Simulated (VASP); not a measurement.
# MnSi with optB86b-vdW + U: from relaxation to properties, part 8 of 11

How well does optB86b-vdW + U reproduce what experiment finds for MnSi? The cell is relaxed first, and properties follow on it. The start is a cell from a database of measured crystal structures.

VASP 6.6.1; optB86b-vdW, DFT+U (Mn d 4 eV), spin-polarised from a ferromagnetic start; plane waves and PAW (Mn_pv, Si).

Still holding for the runs below: The magnetic state follows from one typed start and may not be the lowest. The k-mesh is coarse for a metal. A U on the itinerant d states of such a compound is hard to justify; it moves the bands at the Fermi level and favours large moments.

So far, moment of the cell, from the last line of the log (μB): step 2 (full relaxation (optB86b-vdW + U)) 13.6; step 3 (second relaxation) 13.6; step 6 (density of states (optB86b-vdW + U)) 13.8.

The database entry behind the starting cell differs from later determinations by our own check (0.1 to 0.3 % short, probably kX units), so it need not match the best structure at ambient conditions.

### 8. Volume scan with optB86b-vdW + U

An equation of state needs energies on both sides of the minimum, all on one mesh and cutoff.

File INCAR:

```
SYSTEM = MnSi
PREC = Accurate
ENCUT = 400
EDIFF = 1E-06
NELM = 100
ISMEAR = 0
SIGMA = 0.05
LREAL = .FALSE.
ALGO = Normal
GGA = MK
AGGAC = 0
LUSE_VDW = .TRUE.
PARAM1 = 0.1234
PARAM2 = 1
LASPH = .TRUE.
NBANDS = 55
ISPIN = 2
MAGMOM = 3.754 3.754 3.754 3.754 -0.182 -0.182 -0.182 -0.182
LDAU = .TRUE.
LDAUTYPE = 2
LDAUL = 2 -1
LDAUU = 4 0
LDAUJ = 0 0
LDAUPRINT = 1
LMAXMIX = 4
LORBIT = 11
LWAVE = .FALSE.
LCHARG = .FALSE.
KPAR = 4
ISIF = 2
```

File POSCAR:

```
MnSi
1.0
    4.7893116760      0.0000000000      0.0000000000
    0.0000000000      4.7893116760      0.0000000000
    0.0000000000      0.0000000000      4.7893116760
Mn Si
4 4
Direct
    0.1443646528      0.1443646528      0.1443646528
    0.3556353472      0.8556353472      0.6443646528
    0.6443646528      0.3556353472      0.8556353472
    0.8556353472      0.6443646528      0.3556353472
    0.8441778057      0.8441778057      0.8441778057
    0.6558221943      0.1558221943      0.3441778057
    0.3441778057      0.6558221943      0.1558221943
    0.1558221943      0.3441778057      0.6558221943
```

File KPOINTS:

```
Automatic mesh
0
Gamma
5 5 5
0 0 0
```

The projector-augmented-wave data sets are Mn_pv and Si (PBE family, release 64).

Run with:

```sh
> mpirun -np 4 vasp_std
```

Log:

```text
[... set-up lines as in an earlier step ...]
 entering main loop
       N       E                     dE             d eps       ncg     rms          rms(c)
DAV:   1     0.709507237552E+03    0.70951E+03   -0.30537E+04  2500   0.118E+03
DAV:   2     0.156757566443E+02   -0.69383E+03   -0.65260E+03  2428   0.382E+02
DAV:   3    -0.314979688880E+02   -0.47174E+02   -0.45394E+02  2635   0.112E+02
DAV:   4    -0.325679259891E+02   -0.10700E+01   -0.10632E+01  2840   0.164E+01
DAV:   5    -0.325846548418E+02   -0.16729E-01   -0.16727E-01  2628   0.228E+00    0.281E+01
DAV:   6    -0.337358865935E+02   -0.11512E+01   -0.49070E+01  2613   0.592E+01    0.313E+01
DAV:   7    -0.293612168727E+02    0.43747E+01   -0.14543E+01  2613   0.336E+01    0.105E+01
DAV:   8    -0.296637486479E+02   -0.30253E+00   -0.97776E-01  2915   0.425E+00    0.576E+00
DAV:   9    -0.296428450616E+02    0.20904E-01   -0.26614E-01  2900   0.328E+00    0.388E+00
DAV:  10    -0.296757156874E+02   -0.32871E-01   -0.60673E-02  2699   0.144E+00    0.263E+00
DAV:  11    -0.296914487670E+02   -0.15733E-01   -0.45261E-02  2955   0.132E+00    0.778E-01
DAV:  12    -0.296940741582E+02   -0.26254E-02   -0.66414E-03  2665   0.408E-01    0.352E-01
DAV:  13    -0.296948217431E+02   -0.74758E-03   -0.35484E-04  2690   0.806E-02    0.242E-01
DAV:  14    -0.296952684226E+02   -0.44668E-03   -0.40175E-04  2774   0.138E-01    0.105E-01
DAV:  15    -0.296953753141E+02   -0.10689E-03   -0.27388E-04  2785   0.760E-02    0.488E-02
DAV:  16    -0.296953831325E+02   -0.78184E-05   -0.28889E-05  2887   0.260E-02    0.226E-02
DAV:  17    -0.296953861660E+02   -0.30335E-05   -0.35381E-06  2435   0.105E-02    0.123E-02
DAV:  18    -0.296953887574E+02   -0.25914E-05   -0.12884E-06  1741   0.749E-03    0.322E-03
DAV:  19    -0.296953892641E+02   -0.50669E-06   -0.26342E-07  1441   0.265E-03
   1 F= -.29695389E+02 E0= -.29689148E+02  d E =-.124823E-01  mag=    12.8498
```

Elapsed: 49 s, on 4 MPI ranks of Intel Xeon 6975P-C (Granite Rapids), shared host; peak memory 1.8 GiB.

OUTCAR, selected parts (step 8):

```text
   k-points           NKPTS =     11   k-points in BZ     NKDIM =     11   number of bands    NBANDS=     55

   ENCUT  =  400.0 eV  29.40 Ry    5.42 a.u.   7.81  7.81  7.81*2*pi/ulx,y,z

   NELECT =      68.0000    total number of electrons

atom =   1  type =  1  l = 2

 onsite density matrix

spin component  1

  0.8748 -0.0112 -0.0029 -0.0112 -0.0008
 -0.0112  0.8748  0.0022 -0.0112 -0.0021
 -0.0029  0.0022  0.8627  0.0007 -0.0000
 -0.0112 -0.0112  0.0007  0.8748  0.0029
 -0.0008 -0.0021 -0.0000  0.0029  0.8627

spin component  2

  0.1463  0.0020 -0.0057  0.0020  0.0141
  0.0020  0.1463 -0.0093  0.0020 -0.0120
 -0.0057 -0.0093  0.1609  0.0151 -0.0000
  0.0020  0.0020  0.0151  0.1463 -0.0021
  0.0141 -0.0120 -0.0000 -0.0021  0.1609

 occupancies and eigenvectors

  o =  0.1322  v =  0.0000  0.0000  0.0000  0.0000  0.0000  0.6851 -0.3390  0.2079 -0.3460 -0.5028      0.0000  0.0000  0.0000  0.0000  0.0000  0.0000  0.0000  0.0000  0.0000  0.0000
  o =  0.1322  v =  0.0000  0.0000  0.0000  0.0000  0.0000 -0.0040  0.5953  0.5028 -0.5913  0.2079      0.0000  0.0000  0.0000  0.0000  0.0000  0.0000  0.0000  0.0000  0.0000  0.0000
  o =  0.1502  v =  0.0000  0.0000  0.0000  0.0000  0.0000  0.5774  0.5774 -0.0000  0.5774  0.0000      0.0000  0.0000  0.0000  0.0000  0.0000  0.0000  0.0000  0.0000  0.0000  0.0000
  o =  0.1730  v =  0.0000  0.0000  0.0000  0.0000  0.0000  0.4145 -0.3455 -0.0156 -0.0690  0.8389      0.0000  0.0000  0.0000  0.0000  0.0000  0.0000  0.0000  0.0000  0.0000  0.0000
  o =  0.1730  v =  0.0000  0.0000  0.0000  0.0000  0.0000  0.1596  0.2792 -0.8389 -0.4388 -0.0156      0.0000  0.0000  0.0000  0.0000  0.0000  0.0000  0.0000  0.0000  0.0000  0.0000
  o =  0.8524  v =  0.5774  0.5774  0.0000  0.5774  0.0000  0.0000  0.0000  0.0000  0.0000  0.0000      0.0000  0.0000  0.0000  0.0000  0.0000  0.0000  0.0000  0.0000  0.0000  0.0000
  o =  0.8621  v = -0.1211  0.0865 -0.9874  0.0346 -0.0411  0.0000  0.0000  0.0000  0.0000  0.0000      0.0000  0.0000  0.0000  0.0000  0.0000  0.0000  0.0000  0.0000  0.0000  0.0000
  o =  0.8621  v =  0.0300  0.0899 -0.0411 -0.1199  0.9874  0.0000  0.0000  0.0000  0.0000  0.0000      0.0000  0.0000  0.0000  0.0000  0.0000  0.0000  0.0000  0.0000  0.0000  0.0000
  o =  0.8867  v = -0.8008  0.4860  0.1508  0.3148  0.0246  0.0000  0.0000  0.0000  0.0000  0.0000      0.0000  0.0000  0.0000  0.0000  0.0000  0.0000  0.0000  0.0000  0.0000  0.0000
  o =  0.8867  v = -0.0989 -0.6441 -0.0246  0.7430  0.1508  0.0000  0.0000  0.0000  0.0000  0.0000      0.0000  0.0000  0.0000  0.0000  0.0000  0.0000  0.0000  0.0000  0.0000  0.0000

atom =   2  type =  1  l = 2

 onsite density matrix

spin component  1

  0.8748  0.0112 -0.0029  0.0112 -0.0008
  0.0112  0.8748 -0.0022 -0.0112  0.0021
 -0.0029 -0.0022  0.8627 -0.0007 -0.0000
  0.0112 -0.0112 -0.0007  0.8748 -0.0029
 -0.0008  0.0021 -0.0000 -0.0029  0.8627

spin component  2

  0.1463 -0.0020 -0.0057 -0.0020  0.0141
 -0.0020  0.1463  0.0093  0.0020  0.0120
 -0.0057  0.0093  0.1609 -0.0151 -0.0000
 -0.0020  0.0020 -0.0151  0.1463  0.0021
  0.0141  0.0120 -0.0000  0.0021  0.1609

 occupancies and eigenvectors

  o =  0.1322  v =  0.0000  0.0000  0.0000  0.0000  0.0000  0.6635  0.4796  0.0729  0.1839 -0.5391      0.0000  0.0000  0.0000  0.0000  0.0000  0.0000  0.0000  0.0000  0.0000  0.0000
  o =  0.1322  v =  0.0000  0.0000  0.0000  0.0000  0.0000  0.1707 -0.4892  0.5391  0.6599  0.0729      0.0000  0.0000  0.0000  0.0000  0.0000  0.0000  0.0000  0.0000  0.0000  0.0000
  o =  0.1502  v =  0.0000  0.0000  0.0000  0.0000  0.0000 -0.5774  0.5774 -0.0000  0.5774 -0.0000      0.0000  0.0000  0.0000  0.0000  0.0000  0.0000  0.0000  0.0000  0.0000  0.0000
  o =  0.1730  v =  0.0000  0.0000  0.0000  0.0000  0.0000 -0.4079 -0.3562 -0.0175 -0.0517 -0.8389      0.0000  0.0000  0.0000  0.0000  0.0000  0.0000  0.0000  0.0000  0.0000  0.0000
[...]
o =  0.1322  v =  0.0000  0.0000  0.0000  0.0000  0.0000  0.6592 -0.1682 -0.3343  0.4911  0.4292      0.0000  0.0000  0.0000  0.0000  0.0000  0.0000  0.0000  0.0000  0.0000  0.0000
  o =  0.1502  v =  0.0000  0.0000  0.0000  0.0000  0.0000  0.5774  0.5774  0.0000 -0.5774  0.0000      0.0000  0.0000  0.0000  0.0000  0.0000  0.0000  0.0000  0.0000  0.0000  0.0000
  o =  0.1730  v =  0.0000  0.0000  0.0000  0.0000  0.0000  0.0456 -0.4055 -0.7407 -0.3599 -0.3941      0.0000  0.0000  0.0000  0.0000  0.0000  0.0000  0.0000  0.0000  0.0000  0.0000
  o =  0.1730  v =  0.0000  0.0000  0.0000  0.0000  0.0000 -0.4419  0.1815 -0.3941 -0.2604  0.7407      0.0000  0.0000  0.0000  0.0000  0.0000  0.0000  0.0000  0.0000  0.0000  0.0000
  o =  0.8524  v =  0.5774  0.5774 -0.0000 -0.5774  0.0000  0.0000  0.0000  0.0000  0.0000  0.0000      0.0000  0.0000  0.0000  0.0000  0.0000  0.0000  0.0000  0.0000  0.0000  0.0000
  o =  0.8621  v =  0.0764  0.0472 -0.3617  0.1236 -0.9197  0.0000  0.0000  0.0000  0.0000  0.0000      0.0000  0.0000  0.0000  0.0000  0.0000  0.0000  0.0000  0.0000  0.0000  0.0000
  o =  0.8621  v =  0.0986 -0.1155 -0.9197 -0.0168  0.3617  0.0000  0.0000  0.0000  0.0000  0.0000      0.0000  0.0000  0.0000  0.0000  0.0000  0.0000  0.0000  0.0000  0.0000  0.0000
  o =  0.8867  v = -0.5651 -0.2163 -0.0721 -0.7814 -0.1347  0.0000  0.0000  0.0000  0.0000  0.0000      0.0000  0.0000  0.0000  0.0000  0.0000  0.0000  0.0000  0.0000  0.0000  0.0000
  o =  0.8867  v = -0.5760  0.7774 -0.1347  0.2014  0.0721  0.0000  0.0000  0.0000  0.0000  0.0000      0.0000  0.0000  0.0000  0.0000  0.0000  0.0000  0.0000  0.0000  0.0000  0.0000

 E-fermi :   9.5511

 spin component 1
 k-point     1 :       0.0000    0.0000    0.0000
  band No.  band energies     occupation
    ...
     35       6.6869      1.00000
     36       6.6869      1.00000
     37       7.3429      1.00000
     38       7.3429      1.00000
     39       7.3429      1.00000
     40      10.2219      0.00000
     41      10.2219      0.00000
     42      10.2219      0.00000
     43      10.9911      0.00000
     44      10.9911      0.00000
    ...

 k-point     2 :       0.2000    0.0000    0.0000
  band No.  band energies     occupation
    ...
     37       7.2581      1.00000
     38       7.3070      1.00000
     39       8.5872      1.00000
     40       9.2313      1.00000
     41       9.5439      0.58129
     42       9.9467      0.00000
     43      10.2064      0.00000
     44      11.4625      0.00000
     45      11.9595      0.00000
     46      12.0369      0.00000
    ...

Total vdW correction in eV:     10.3718286

  Total        2.9014467      2.9014467      2.9014467      0.0000000      0.0000000      0.0000000
  in kB       42.3161243     42.3161243     42.3161243      0.0000000      0.0000000      0.0000000
  external PRESSURE =      42.3161243 kB  Pullay stress =       0.0000000 kB

 POSITION                                       TOTAL-FORCE (eV/Angst)
 -----------------------------------------------------------------------------------
      0.69141      0.69141      0.69141        -0.015866     -0.015866     -0.015866
      1.70325      4.09790      3.08606         0.015866      0.015866     -0.015866
      3.08606      1.70325      4.09790        -0.015866      0.015866      0.015866
      4.09790      3.08606      1.70325         0.015866     -0.015866      0.015866
      4.04303      4.04303      4.04303         0.013360      0.013360      0.013360
      3.14094      0.74628      1.64837        -0.013360     -0.013360      0.013360
      1.64837      3.14094      0.74628         0.013360     -0.013360     -0.013360
      0.74628      1.64837      3.14094        -0.013360      0.013360     -0.013360
 -----------------------------------------------------------------------------------
    total drift:                               -0.000002     -0.000002     -0.000000

  FREE ENERGIE OF THE ION-ELECTRON SYSTEM (eV)
  ---------------------------------------------------
  free  energy   TOTEN  =       -29.6953892641 eV

  energy  without entropy=      -29.6829069677  energy(sigma->0) =      -29.68914812

Total vdW correction in eV:     10.3718444

 magnetization (x)
# of ion       s       p       d       tot
------------------------------------------
    1        0.001  -0.002   3.583   3.581
    2        0.001  -0.002   3.583   3.581
    3        0.001  -0.002   3.583   3.581
    4        0.001  -0.002   3.583   3.581
    5       -0.028  -0.156   0.000  -0.184
    6       -0.028  -0.156   0.000  -0.184
    7       -0.028  -0.156   0.000  -0.184
    8       -0.028  -0.156   0.000  -0.184
--------------------------------------------------
tot         -0.107  -0.634  14.330  13.590

[... 4 parts as in an earlier step ...]

[... 16 further parts left out ...]
```

The scan keeps the cell's shape and the fractional positions fixed.

Numbers from this step:

```yaml
scf_cycles: 19
irreducible_k_points: 11
free_energy_toten: -29.70 eV
energy_at_zero_smearing: -29.69 eV
fermi_energy: 9.551 eV
pressure: 4.232 GPa
moment_of_the_cell_from_the_last_line_of_the_log: 12.85 μB
```

Spin moment in the PAW sphere by atom:

| atom | spin moment in the PAW sphere (μB) |
| --- | --- |
| Mn1 | 3.58 |
| Mn2 | 3.58 |
| Mn3 | 3.58 |
| Mn4 | 3.58 |
| Si5 | -0.18 |
| Si6 | -0.18 |
| Si7 | -0.18 |
| Si8 | -0.18 |

The pressure here is 4.23 GPa.

(Continued in part 9 of 11.)

[Lines on the potential files, build, host, timing and source positions are cut from VASP's logs without a mark.]

[Logs are printed without paths, hosts, clocks, repeated set-up lines and the standing remarks that a program may print on its own settings, such as how far it seeks lower states.]

[Hosts, paths, dates, database ids (printed as entryN), source tags and the programs' standing remarks are cut or masked in the printed files.]

[A measured line is paired with the nearest computed mode of its activity, which favours agreement.]

[In band tables of VASP the shares of atoms and orbitals are scaled to a sum of 1 inside the atoms' spheres.]
